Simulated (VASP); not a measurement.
Input:

```
AlTi23O48
1.0
    9.31125     0.00000     0.00000
    0.00000     9.31125     0.00000
    0.00000     0.00000     8.90603
Ti O Al
23 48 1
Direct
  0.00000   0.00000   0.00000
  0.25000   0.25000   0.16667
  0.00000   0.00000   0.33333
  0.25000   0.25000   0.50000
  0.00000   0.00000   0.66667
  0.25000   0.25000   0.83333
  0.00000   0.50000   0.00000
  0.25000   0.75000   0.16667
  0.00000   0.50000   0.33333
  0.25000   0.75000   0.50000
  0.00000   0.50000   0.66667
  0.25000   0.75000   0.83333
  0.50000   0.00000   0.00000
  0.75000   0.25000   0.16667
  0.50000   0.00000   0.33333
  0.75000   0.25000   0.50000
  0.50000   0.00000   0.66667
  0.75000   0.25000   0.83333
  0.50413   0.49611   0.99836
  0.75000   0.75000   0.16667
  0.75000   0.75000   0.50000
  0.49542   0.50343   0.66735
  0.75000   0.75000   0.83333
  0.15250   0.15250   0.00000
  0.40250   0.09750   0.16667
  0.09750   0.40250   0.16667
  0.34750   0.34750   0.00000
  0.15250   0.15250   0.33333
  0.40250   0.09750   0.50000
  0.09750   0.40250   0.50000
  0.35102   0.34503   0.32961
  0.15250   0.15250   0.66667
  0.40250   0.09750   0.83333
  0.09750   0.40250   0.83333
  0.34750   0.34750   0.66667
  0.15250   0.65250   0.00000
  0.39986   0.60139   0.16874
  0.09750   0.90250   0.16667
  0.34750   0.84750   0.00000
  0.15250   0.65250   0.33333
  0.40739   0.60062   0.49979
  0.09750   0.90250   0.50000
  0.34750   0.84750   0.33333
  0.15250   0.65250   0.66667
  0.40250   0.59750   0.83333
  0.09750   0.90250   0.83333
  0.34750   0.84750   0.66667
  0.65250   0.15250   0.00000
  0.90250   0.09750   0.16667
  0.60214   0.40198   0.16545
  0.84750   0.34750   0.00000
  0.65250   0.15250   0.33333
  0.90250   0.09750   0.50000
  0.59748   0.40037   0.50246
  0.84750   0.34750   0.33333
  0.65250   0.15250   0.66667
  0.90250   0.09750   0.83333
  0.59750   0.40250   0.83333
  0.84750   0.34750   0.66667
  0.65250   0.65250   0.00000
  0.90250   0.59750   0.16667
  0.59750   0.90250   0.16667
  0.84750   0.84750   0.00000
  0.65317   0.64973   0.33156
  0.90250   0.59750   0.50000
  0.59750   0.90250   0.50000
  0.84750   0.84750   0.33333
  0.65250   0.65250   0.66667
  0.90250   0.59750   0.83333
  0.59750   0.90250   0.83333
  0.84750   0.84750   0.66667
  0.49958   0.50221   0.33851
```
Cell charge +2.

Method: PBE GGA, VASP's PBE PAW potentials (set 64) (plane waves; VASP 6.6.1). Run with PREC = Normal, LREAL = Auto, ISYM = 0, NELECT = 381.0, EDIFF = 1E-5, 400 eV cut-off, 1×1×1 Γ-centred mesh, Gaussian smearing of 0.050 eV, potentials Ti O Al. Starting moments (MAGMOM): 72*0.0139. The cell's moment is fixed (NUPDOWN = 1).

The cell is charged, with a uniform compensating background. The supercell is sampled at Γ alone, which is coarse: total energies, pressure and levels can be off, energies of defects by several tenths of an eV.

Problem. The ions are relaxed. Give the cell that the relaxation ends in.

Solution. 
```
AlTi23O48
1.0
    9.31125     0.00000     0.00000
    0.00000     9.31125     0.00000
    0.00000     0.00000     8.90603
Ti O Al
23 48 1
Direct
  0.00065   0.99931   0.00733
  0.25381   0.25397   0.16908
  0.00022   0.99989   0.33337
  0.25363   0.25362   0.49817
  0.99913   0.00064   0.65933
  0.24653   0.24656   0.83363
  0.99989   0.50002   0.00024
  0.25963   0.74050   0.16676
  0.00000   0.50000   0.33345
  0.25761   0.74238   0.49963
  0.99993   0.49982   0.66669
  0.24309   0.75673   0.83328
  0.49981   0.99993   0.00019
  0.74248   0.25753   0.16718
  0.50000   0.00005   0.33345
  0.74056   0.25957   0.50000
  0.50001   0.99986   0.66668
  0.75665   0.24317   0.83342
  0.50189   0.49813   0.99723
  0.74633   0.74649   0.16886
  0.74632   0.74633   0.49804
  0.49807   0.50168   0.66943
  0.75321   0.75324   0.83348
  0.15261   0.15218   0.00045
  0.40254   0.09820   0.16667
  0.09841   0.40227   0.16659
  0.34887   0.34829   0.99962
  0.15376   0.15348   0.33329
  0.40250   0.09819   0.50005
  0.09827   0.40224   0.50005
  0.35079   0.35075   0.33344
  0.15241   0.15241   0.66623
  0.40199   0.09783   0.83327
  0.09805   0.40181   0.83337
  0.34857   0.34861   0.66701
  0.15272   0.65126   0.00010
  0.40396   0.59625   0.17166
  0.09821   0.90200   0.16684
  0.34898   0.84760   0.00011
  0.15197   0.65184   0.33328
  0.40344   0.59672   0.49483
  0.09828   0.90196   0.50024
  0.34847   0.84830   0.33330
  0.15266   0.65126   0.66659
  0.40267   0.59762   0.83411
  0.09841   0.90186   0.83317
  0.34902   0.84757   0.66659
  0.65147   0.15249   0.00004
  0.90214   0.09808   0.16653
  0.59685   0.40326   0.17188
  0.84773   0.34885   0.00006
  0.65204   0.15176   0.33335
  0.90224   0.09801   0.49972
  0.59640   0.40386   0.49485
  0.84851   0.34828   0.33329
  0.65148   0.15252   0.66650
  0.90203   0.09827   0.83349
  0.59780   0.40245   0.83255
  0.84776   0.34882   0.66653
  0.65201   0.65129   0.99968
  0.90212   0.59781   0.16669
  0.59805   0.90189   0.16659
  0.84799   0.84762   0.00035
  0.64945   0.64940   0.33333
  0.90209   0.59781   0.50003
  0.59800   0.90196   0.50001
  0.84674   0.84650   0.33332
  0.65157   0.65170   0.66697
  0.90240   0.59826   0.83327
  0.59845   0.90219   0.83339
  0.84778   0.84782   0.66625
  0.50009   0.50007   0.33333
```
Cell charge +2. The cell ends with 1.00 μB, on the first 30 sites -0.01 -0.01 -0.01 -0.01 -0.01 -0.01 -0.01 -0.01 -0.01 -0.01 -0.01 -0.01 -0.01 -0.01 -0.01 -0.01 -0.01 -0.01 -0.01 -0.01 -0.01 -0.01 -0.01 0.02 0.02 0.02 0.02 0.03 0.02 0.02 μB.

Problem. How much energy does the relaxation gain?

Solution. The energy (σ→0) changes by -5.1 meV/atom, in 19 ionic steps.

The cell is a supercell with a defect, built from TiO2 (rutile): Al_Ti, charge +2. Al on a Ti site is an acceptor, so this charge isn't a usual state of the defect: it leaves holes in the host's valence band, which PBE spreads thinly over the oxygens here.
